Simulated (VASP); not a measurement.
A convergence study with VASP on CaF2 (space group no. 225 when undisturbed): a few settings are varied, all else stays as given below, so the limit is that of these other settings. One atom is moved off its site, so that forces are finite.

```xyz
3
Lattice="0.0000 2.7437 2.7437 2.7437 0.0000 2.7437 2.7437 2.7437 0.0000" Properties=species:S:1:pos:R:3 pbc="T T T"
Ca     0.0000     0.0000     0.0500
F      1.3718     1.3718     1.3718
F      4.1155     4.1155     4.1155
```

Level of theory: PBE GGA, VASP's PBE PAW potentials (set 64) (plane waves; VASP). The last row used: 400 eV cut-off, 8×8×8 Γ-centred mesh, Fermi-Dirac smearing of 0.020 eV, potentials Ca_sv F.

| setting | pressure (GPa) | irreducible k-points |
|---|---|---|
| NBANDS = 12 | -7.02 | 59 |
| NBANDS = 13 | -7.01 | 59 |
| NBANDS = 14 | -7.00 | 59 |
| NBANDS = 15 | -6.99 | 59 |
| NBANDS = 16 | -6.99 | 59 |
| NBANDS = 18 | -6.96 | 59 |
| NBANDS = 22 | -6.97 | 59 |
| NBANDS = 28 | -7.02 | 59 |
| NBANDS = 44 | -7.00 | 59 |

VASP warned of too few bands at NBANDS = 12.

Left out are rungs that failed or repeat a setting and relaxations that didn't move; long series are thinned to 24 rows.

The structure is a typed CaF2 crystal (space group no. 225). The cell was not relaxed at this level, it is distorted from the ideal structure. The 12 lowest bands hold all valence electrons of this insulator, so the warning at NBANDS = 12 only means that no empty band was left. Empty bands don't add to the pressure, and its scatter of a few hundredths of a GPa is numerical, not a trend with NBANDS. The pressure itself includes the Pulay stress of the 400 eV cut-off, which is low for fluorine, so it doesn't show how far the cell is from equilibrium.
